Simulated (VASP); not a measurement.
```yaml
crystal:
  lattice:
    - [0.00000, 3.02875, 3.02875]
    - [3.02875, 0.00000, 3.02875]
    - [3.02875, 3.02875, 0.00000]
  atoms:
    - { symbol: Hg, position: [0.00000, 0.00000, 0.00000] }
    - { symbol: Se, position: [0.25000, 0.25000, 0.25000] }
```

Level of theory: PBE GGA, VASP's PBE PAW potentials (set 64) (plane waves; VASP). Settings: 300 eV cut-off, 6×6×6 Γ-centred mesh, Fermi-Dirac smearing of 0.020 eV, potentials Hg Se.

Give the stress tensor in GPa (positive for a compressed cell).

```
5.44  0.00  0.00
0.00  5.44  0.00
0.00  0.00  5.44
```
The pressure is its mean diagonal, 5.44 GPa.

The structure is a typed HgSe crystal (F-43m). The cell was not relaxed at this level.
